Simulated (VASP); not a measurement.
```xyz
64
Lattice="10.9371 0.0000 0.0000 0.0000 10.9371 0.0000 0.0000 0.0000 10.9371" Properties=species:S:1:pos:R:3 pbc="T T T"
Si     5.4685     0.0000     0.0000
Si     6.8357     1.3671     1.3671
Si     8.2028     2.7343     0.0000
Si     9.5699     4.1014     1.3671
Si     8.2028     0.0000     2.7343
Si     9.5699     1.3671     4.1014
Si     0.0000     0.0000     0.0000
Si     1.3671     1.3671     1.3671
Si     2.7343     2.7343     0.0000
Si     4.1014     4.1014     1.3671
Si     5.4685     5.4685     0.0000
Si     6.8357     6.8357     1.3671
Si     8.2028     8.2028     0.0000
Si     9.5699     9.5699     1.3671
Si     2.7343     0.0000     2.7343
Si     4.1014     1.3671     4.1014
Si     5.4685     2.7343     2.7343
Si     6.7872     4.0651     4.1160
Si     8.2028     5.4685     2.7343
Si     9.5699     6.8357     4.1014
Si     5.4685     0.0000     5.4685
Si     6.8357     1.3671     6.8357
Si     8.2028     2.7343     5.4685
Si     9.5699     4.1014     6.8357
Si     8.2028     0.0000     8.2028
Si     9.5699     1.3671     9.5699
Si     0.0000     5.4685     0.0000
Si     1.3671     6.8357     1.3671
Si     2.7343     8.2028     0.0000
Si     4.1014     9.5699     1.3671
Si     0.0000     2.7343     2.7343
Si     1.3671     4.1014     4.1014
Si     2.7343     5.4685     2.7343
Si     4.0546     6.8053     4.0775
Si     5.4685     8.2028     2.7343
Si     6.8357     9.5699     4.1014
Si     0.0000     0.0000     5.4685
Si     1.3671     1.3671     6.8357
Si     2.7343     2.7343     5.4685
Si     4.1371     4.0521     6.7979
Si     6.8644     6.8057     6.8299
Si     8.2028     8.2028     5.4685
Si     9.5699     9.5699     6.8357
Si     2.7343     0.0000     8.2028
Si     4.1014     1.3671     9.5699
Si     5.4685     2.7343     8.2028
Si     6.8357     4.1014     9.5699
Si     8.2028     5.4685     8.2028
Si     9.5699     6.8357     9.5699
Si     0.0000     8.2028     2.7343
Si     1.3671     9.5699     4.1014
Si     0.0000     5.4685     5.4685
Si     1.3671     6.8357     6.8357
Si     2.7343     8.2028     5.4685
Si     4.1014     9.5699     6.8357
Si     0.0000     2.7343     8.2028
Si     1.3671     4.1014     9.5699
Si     2.7343     5.4685     8.2028
Si     4.1014     6.8357     9.5699
Si     5.4685     8.2028     8.2028
Si     6.8357     9.5699     9.5699
Si     0.0000     8.2028     8.2028
Si     1.3671     9.5699     9.5699
N      5.4475     5.4726     5.4297
```
Cell charge +2.

The numbers are results of PBE GGA, VASP's PBE PAW potentials (set 64) (plane waves; VASP), not measurements. Numerical set-up: PREC = Normal, LREAL = Auto, ISYM = 0, NELECT = 255.0, EDIFF = 1E-5, 400 eV cut-off, 1×1×1 Γ-centred mesh, Gaussian smearing of 0.050 eV, potentials Si N. Starting moments (MAGMOM): 64*0.0156. The cell's moment is fixed (NUPDOWN = 1).

The cell is charged, with a uniform compensating background. The supercell is sampled at Γ alone, which is coarse: total energies, pressure and levels can be off, energies of defects by several tenths of an eV.

Task: The ions are relaxed. What does this cell relax into?

Result: 
```xyz
64
Lattice="10.9371 0.0000 0.0000 0.0000 10.9371 0.0000 0.0000 0.0000 10.9371" Properties=species:S:1:pos:R:3 pbc="T T T"
Si     5.4675    10.9358    10.9267
Si     6.8278     1.3976     1.4081
Si     8.1987     2.7354    10.9345
Si     9.5367     4.1062     1.4077
Si     8.1975     0.0050     2.7272
Si     9.5336     1.4001     4.1161
Si    10.9363    10.9359    10.9267
Si     1.3677     1.3659     1.3754
Si     2.7352     2.7337    10.9170
Si     4.0970     4.0961     1.3796
Si     5.4677     5.4666    10.9258
Si     6.8386     6.8360     1.3824
Si     8.1993     8.1978    10.9197
Si     9.5687     9.5680     1.3759
Si     2.7361    10.9271     2.7265
Si     4.0986     1.3692     4.1088
Si     5.4648     2.8010     2.7917
Si     6.6471     4.2850     4.2899
Si     8.1330     5.4671     2.7934
Si     9.5646     6.8355     4.1099
Si     5.4677    10.9337     5.4546
Si     6.8388     1.3683     6.8485
Si     8.1287     2.8037     5.4631
Si     9.5648     4.0966     6.8476
Si     8.2017    10.9260     8.1914
Si     9.5687     1.3673     9.5775
Si    10.9357     5.4658    10.9269
Si     1.3987     6.8271     1.4081
Si     2.7372     8.1968    10.9334
Si     4.1073     9.5353     1.4075
Si    10.9276     2.7349     2.7256
Si     1.3711     4.0962     4.1083
Si     2.8022     5.4645     2.7920
Si     4.2862     6.6465     4.2910
Si     5.4683     8.1307     2.7925
Si     6.8377     9.5616     4.1092
Si    10.9353    10.9363     5.4639
Si     1.3995     1.3964     6.8324
Si     2.7982     2.7964     5.4580
Si     4.2829     4.2826     6.6538
Si     6.6511     6.6512     6.6544
Si     8.1381     8.1357     5.4595
Si     9.5395     9.5359     6.8334
Si     2.7359     0.0051     8.1891
Si     4.1105     1.4004     9.5418
Si     5.4758     2.8015     8.1218
Si     6.8367     4.0985     9.5738
Si     8.1330     5.4594     8.1230
Si     9.5346     6.8248     9.5436
Si     0.0051     8.1974     2.7275
Si     1.3989     9.5344     4.1155
Si     0.0001     5.4665     5.4549
Si     1.3729     6.8362     6.8493
Si     2.8035     8.1292     5.4610
Si     4.0986     9.5615     6.8479
Si     0.0079     2.7336     8.1895
Si     1.4008     4.1079     9.5440
Si     2.8019     5.4718     8.1250
Si     4.1009     6.8344     9.5726
Si     5.4623     8.1327     8.1250
Si     6.8268     9.5336     9.5452
Si    10.9296     8.1991     8.1910
Si     1.3686     9.5674     9.5781
N      5.4637     5.4690     5.4480
```
Cell charge +2. The cell ends with 1.00 μB, on the first 30 sites 0.01 0.01 0.00 0.01 0.00 0.01 0.00 0.00 0.00 0.00 0.00 0.00 0.00 0.00 0.00 0.00 0.00 0.03 0.00 0.00 0.00 0.00 0.00 0.00 0.00 0.00 0.01 0.01 0.00 0.01 μB.

Task: How much energy does the relaxation gain?

Result: The energy (σ→0) changes by -23.5 meV/atom, in 16 ionic steps.

The cell is a supercell with a defect, built from Si (diamond): N_Si, charge +2.
